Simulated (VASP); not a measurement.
Level of theory: HSE06 screened hybrid, VASP's PBE PAW potentials (set 64) (plane waves; VASP).

VASP input:

POSCAR:
```
AlGa35N36
1
    4.8683178927    -8.4321738171     0.0000000000
    4.8683178927     8.4321738171     0.0000000000
    0.0000000000     0.0000000000    10.5562839806
Ga N Al
35 36 1
Direct
  0.2221906428   0.1111531064   0.2503610760
  0.1113023931   0.2225669857   0.0000021414
  0.2219867813   0.1107682400   0.7499315886
  0.1116246253   0.2229083461   0.4997312725
  0.2225437982   0.4447342315   0.2516582147
  0.1112762062   0.5553126521   0.9998985892
  0.2234353442   0.4448472559   0.7487667809
  0.1116821361   0.5549168439   0.4998291321
  0.2221823863   0.7776401880   0.2503785696
  0.1109927569   0.8887114667   0.0000667133
  0.2220784319   0.7775068217   0.7499917420
  0.1107728329   0.8884757947   0.4998365845
  0.5554669312   0.1110672574   0.2505019230
  0.4445803350   0.2225649180   0.0001309389
  0.5551787564   0.1106321614   0.7501021015
  0.4444229504   0.2228785764   0.4997005956
  0.5548569679   0.4446643986   0.2517815679
  0.4443191406   0.5554668856   0.0001643370
  0.5542837365   0.4446938001   0.7488152455
  0.5551981454   0.7769454267   0.2516911666
  0.4446377284   0.8886273039   0.0002409506
  0.5543870798   0.7756732633   0.7487926732
  0.4443145980   0.8873061958   0.4998786758
  0.8887574747   0.1109434826   0.2503932476
  0.7777686506   0.2222075829   0.0000061587
  0.8887717674   0.1107824720   0.7499340779
  0.7775736278   0.2219725125   0.5000165560
  0.8887419425   0.4445266390   0.2504241651
  0.7770891714   0.5552067772   0.0002753131
  0.8886937226   0.4443820625   0.7500603647
  0.7759518636   0.5547828296   0.4999083024
  0.8886761070   0.7777234771   0.2504099631
  0.7772196341   0.8885559101   0.9999524709
  0.8884261924   0.7773470562   0.7500727629
  0.7761373333   0.8874328054   0.4998565292
  0.2218943376   0.1106497953   0.4382466381
  0.1112293025   0.2226769229   0.1885388640
  0.2221851189   0.1110421989   0.9382544420
  0.1108982650   0.2218995020   0.6881219417
  0.2283781997   0.4473652201   0.4406822476
  0.1110718038   0.5552116553   0.1884373423
  0.2225656121   0.4445510358   0.9372670917
  0.1108451111   0.5552488051   0.6882854968
  0.2218904343   0.7773685395   0.4383063663
  0.1110366734   0.8888332387   0.1883117223
  0.2222665780   0.7776806915   0.9382578402
  0.1107148531   0.8884084581   0.6882411179
  0.5551177645   0.1105262741   0.4386064696
  0.4446989687   0.2227149419   0.1886602546
  0.5553527952   0.1109569512   0.9384074829
  0.4441884039   0.2217384292   0.6882611478
  0.5516472893   0.4471814189   0.4408356062
  0.4441618836   0.5554523179   0.1881027505
  0.5551422513   0.4445239218   0.9373783223
  0.4439927242   0.5550483976   0.6812979234
  0.5518188602   0.7705142095   0.4407123426
  0.4447460245   0.8886436545   0.1887037646
  0.5551499181   0.7771902857   0.9373521924
  0.4442601457   0.8884891595   0.6882595129
  0.8885420234   0.1105579463   0.4384746931
  0.7777321113   0.2222321740   0.1882981559
  0.8888864990   0.1109741709   0.9382577167
  0.7775682683   0.2219836980   0.6883058439
  0.8885655469   0.4443211598   0.4385292638
  0.7769508373   0.5552142064   0.1887624432
  0.8888009251   0.4445559539   0.9383610136
  0.7772862777   0.5551374165   0.6882782902
  0.8884979451   0.7773338873   0.4383207933
  0.7771704170   0.8886220889   0.1884806979
  0.8886197175   0.7775598598   0.9383524471
  0.7773624736   0.8885170089   0.6882895129
  0.4438714467   0.5549596774   0.4991517559
```

### KPOINTS
```
Automatic
0
gamma
  1 1 1
```

### INCAR
```
SYSTEM = AlGa35N36
PREC = Normal; ENCUT = 400; LREAL = Auto
LASPH = .True.; ISYM = 0; NELECT = 285.0
EDIFF = 1E-5; NELM = 50; NELMIN = 4
ALGO = Normal; LMAXMIX = 4
ISMEAR = 0; SIGMA = 0.05
GGA = PE; LHFCALC = .True.; AEXX = 0.25
HFSCREEN = 0.2; PRECFOCK = Fast
ISPIN = 2; MAGMOM = 72*0.0139; NUPDOWN = 1
ISIF = 0
LWAVE = .False.; LCHARG = .False.; LORBIT = 10
```

POTCAR, in this order: Ga N Al (PBE.64 set). Program: vasp_gam. Read from the step before: WAVECAR.

The resulting files:

File OSZICAR:
```
       N       E                     dE             d eps       ncg     rms          rms(c)
DAV:   1    -0.536002813936E+03   -0.53600E+03   -0.22117E+01   738   0.123E+01    0.110E+01
DAV:   2    -0.536180351974E+03   -0.17754E+00   -0.69873E-01   909   0.143E+00    0.875E+00
DAV:   3    -0.536176304053E+03    0.40479E-02   -0.79595E-02   864   0.475E-01    0.572E+00
DAV:   4    -0.536180555100E+03   -0.42510E-02   -0.30488E-02   846   0.369E-01    0.337E+00
DAV:   5    -0.536178875880E+03    0.16792E-02   -0.80493E-03   882   0.183E-01    0.197E+00
DAV:   6    -0.536191467047E+03   -0.12591E-01   -0.71539E-03   882   0.177E-01    0.117E+00
DAV:   7    -0.536195936458E+03   -0.44694E-02   -0.95174E-03   846   0.167E-01    0.672E-01
DAV:   8    -0.536197029103E+03   -0.10926E-02   -0.11279E-02   855   0.101E-01    0.390E-01
DAV:   9    -0.536200703586E+03   -0.36745E-02   -0.24264E-02   864   0.114E-01    0.250E-01
DAV:  10    -0.536209205159E+03   -0.85016E-02   -0.51812E-02   855   0.158E-01    0.239E-01
DAV:  11    -0.536225399725E+03   -0.16195E-01   -0.94284E-02   837   0.215E-01    0.324E-01
DAV:  12    -0.536248962650E+03   -0.23563E-01   -0.12857E-01   810   0.258E-01    0.445E-01
DAV:  13    -0.536272559715E+03   -0.23597E-01   -0.12072E-01   819   0.251E-01    0.541E-01
DAV:  14    -0.536288153911E+03   -0.15594E-01   -0.79475E-02   810   0.192E-01    0.562E-01
DAV:  15    -0.536294944761E+03   -0.67908E-02   -0.40217E-02   837   0.126E-01    0.508E-01
DAV:  16    -0.536296662025E+03   -0.17173E-02   -0.17132E-02   855   0.858E-02    0.413E-01
DAV:  17    -0.536296530057E+03    0.13197E-03   -0.64608E-03   828   0.655E-02    0.308E-01
DAV:  18    -0.536296064820E+03    0.46524E-03   -0.21587E-03   819   0.501E-02    0.215E-01
DAV:  19    -0.536295722573E+03    0.34225E-03   -0.65016E-04   828   0.372E-02    0.141E-01
DAV:  20    -0.536295547450E+03    0.17512E-03   -0.19949E-04   819   0.260E-02    0.867E-02
DAV:  21    -0.536295481617E+03    0.65833E-04   -0.94359E-05   657   0.173E-02    0.489E-02
DAV:  22    -0.536295469365E+03    0.12252E-04   -0.80673E-05   513   0.121E-02    0.244E-02
DAV:  23    -0.536295477160E+03   -0.77956E-05   -0.75136E-05   486   0.800E-03
   1 F= -.53629548E+03 E0= -.53629548E+03  d E =-.113679E-08  mag=     1.0000
```

**OUTCAR**
```
------------------------ aborting loop because EDIFF is reached ----------------------------------------
  volume of cell :      866.68
      direct lattice vectors                 reciprocal lattice vectors
     4.868317893 -8.432173817  0.000000000     0.102704879 -0.059296690  0.000000000
     4.868317893  8.432173817  0.000000000     0.102704879  0.059296690  0.000000000
     0.000000000  0.000000000 10.556283981     0.000000000  0.000000000  0.094730305
  FREE ENERGIE OF THE ION-ELECTRON SYSTEM (eV)
  ---------------------------------------------------
  free  energy   TOTEN  =      -536.2954771603 eV

  energy  without entropy=     -536.2954771592  energy(sigma->0) =     -536.29547716

  exchange ACFDT corr.  =         0.00000000  see jH, gK, PRB 81, 115126

 total charge

# of ion       s       p       d       tot
------------------------------------------
    1        1.005   1.375   0.369   2.749
    2        1.004   1.371   0.367   2.741
    3        1.005   1.376   0.369   2.750
    4        1.001   1.366   0.366   2.733
    5        1.002   1.368   0.366   2.736
    6        1.004   1.371   0.367   2.742
    7        1.003   1.368   0.367   2.737
    8        1.002   1.366   0.366   2.734
    9        1.005   1.375   0.369   2.748
   10        1.004   1.374   0.368   2.747
   11        1.005   1.377   0.369   2.751
   12        1.004   1.376   0.370   2.750
   13        1.005   1.374   0.369   2.748
   14        1.004   1.371   0.367   2.742
   15        1.004   1.375   0.369   2.748
   16        1.001   1.366   0.366   2.734
   17        1.003   1.369   0.366   2.737
   18        1.006   1.379   0.370   2.755
   19        1.002   1.367   0.366   2.735
   20        1.002   1.368   0.366   2.737
   21        1.004   1.371   0.367   2.742
   22        1.002   1.367   0.366   2.736
   23        1.001   1.366   0.366   2.733
   24        1.005   1.375   0.369   2.748
   25        1.004   1.374   0.368   2.747
   26        1.004   1.375   0.369   2.748
   27        1.005   1.376   0.370   2.751
   28        1.005   1.375   0.369   2.748
   29        1.004   1.371   0.367   2.741
   30        1.004   1.375   0.369   2.748
   31        1.001   1.366   0.366   2.733
   32        1.005   1.375   0.369   2.749
   33        1.004   1.371   0.367   2.742
   34        1.005   1.376   0.369   2.750
   35        1.001   1.366   0.366   2.733
   36        1.230   2.433   0.000   3.663
   37        1.230   2.428   0.000   3.659
   38        1.231   2.429   0.000   3.660
   39        1.230   2.430   0.000   3.661
   40        1.229   2.457   0.000   3.686
   41        1.230   2.429   0.000   3.659
   42        1.230   2.429   0.000   3.660
   43        1.230   2.430   0.000   3.661
   44        1.230   2.433   0.000   3.663
   45        1.231   2.429   0.000   3.660
   46        1.231   2.429   0.000   3.660
   47        1.230   2.430   0.000   3.660
   48        1.230   2.429   0.000   3.659
   49        1.230   2.429   0.000   3.659
   50        1.231   2.429   0.000   3.660
   51        1.230   2.430   0.000   3.661
   52        1.229   2.457   0.000   3.686
   53        1.231   2.432   0.000   3.662
   54        1.230   2.429   0.000   3.660
   55        1.229   2.457   0.000   3.686
   56        1.229   2.457   0.000   3.686
   57        1.230   2.429   0.000   3.659
   58        1.230   2.429   0.000   3.659
   59        1.230   2.430   0.000   3.661
   60        1.230   2.429   0.000   3.659
   61        1.231   2.429   0.000   3.659
   62        1.231   2.429   0.000   3.660
   63        1.231   2.429   0.000   3.660
   64        1.230   2.429   0.000   3.659
   65        1.230   2.429   0.000   3.659
   66        1.231   2.429   0.000   3.660
   67        1.230   2.430   0.000   3.661
   68        1.230   2.432   0.000   3.662
   69        1.230   2.429   0.000   3.659
   70        1.231   2.429   0.000   3.660
   71        1.230   2.430   0.000   3.661
   72        0.404   0.423   0.000   0.828
--------------------------------------------------
tot         79.815 136.013  12.872 228.700

 magnetization (x)

# of ion       s       p       d       tot
------------------------------------------
    1       -0.002  -0.001   0.004   0.001
    2       -0.003  -0.002   0.005   0.000
    3       -0.002  -0.002   0.004   0.000
    4       -0.002  -0.002   0.003  -0.000
    5       -0.002  -0.001   0.004   0.000
    6       -0.003  -0.002   0.005   0.000
    7       -0.002  -0.002   0.004   0.000
    8       -0.002  -0.002   0.003  -0.001
    9       -0.002  -0.002   0.004   0.000
   10       -0.003  -0.002   0.005   0.000
   11       -0.002  -0.002   0.004   0.000
   12       -0.002  -0.002   0.004  -0.000
   13       -0.002  -0.002   0.004   0.000
...
```
(Selected blocks of OUTCAR.)

**OUTCAR**
```
 val. band max:        1.6740530332   @ k =   0.0000   0.0000   0.0000

 cond. band min:       2.0853020748   @ k =   0.0000   0.0000   0.0000


 Fermi energy:         1.8670229903

 spin component 1

 k-point     1 :       0.0000    0.0000    0.0000
  band No.  band energies     occupation
      1     -15.1977      1.00000
      2     -14.2919      1.00000
      3     -14.2810      1.00000
      4     -13.8796      1.00000
      5     -13.8720      1.00000
      6     -13.8710      1.00000
      7     -13.8602      1.00000
      8     -13.8598      1.00000
      9     -13.8360      1.00000
     10     -13.1894      1.00000
     11     -13.1879      1.00000
     12     -13.1858      1.00000
     13     -13.1852      1.00000
     14     -13.1766      1.00000
     15     -13.1750      1.00000
     16     -13.1722      1.00000
     17     -13.1706      1.00000
     18     -13.1686      1.00000
     19     -13.1680      1.00000
     20     -13.1646      1.00000
     21     -13.1463      1.00000
     22     -12.9453      1.00000
     23     -12.4627      1.00000
     24     -12.4605      1.00000
     25     -12.4455      1.00000
     26     -12.4423      1.00000
     27     -12.4234      1.00000
     28     -12.4215      1.00000
     29     -12.4114      1.00000
     30     -12.4110      1.00000
     31     -12.3109      1.00000
     32     -12.3024      1.00000
     33     -12.3011      1.00000
     34     -12.2998      1.00000
     35     -12.2964      1.00000
     36     -12.2946      1.00000
     37      -5.3116      1.00000
     38      -4.5159      1.00000
     39      -4.5135      1.00000
     40      -4.4689      1.00000
     41      -4.4641      1.00000
     42      -4.2686      1.00000
     43      -4.2621      1.00000
     44      -4.2558      1.00000
     45      -4.2378      1.00000
     46      -4.2312      1.00000
     47      -4.2075      1.00000
     48      -3.9854      1.00000
     49      -3.9792      1.00000
...
```

The cell is charged, with a uniform compensating background. The supercell is sampled at Γ alone, which is coarse: total energies, pressure and levels can be off, energies of defects by several tenths of an eV.

The cell is a supercell with a defect, built from GaN (wurtzite): Al_Ga, charge +3. Al has the same valence as Ga, so this is no bound charge state of the defect: the three holes lie in the host's valence band, spread over the nitrogen atoms. The printed "cond. band min" is therefore an emptied valence-band state, and its distance from the "val. band max" isn't the band gap of GaN. The total moment was held at 1 μB. The cell's shape comes from a PBE relaxation.
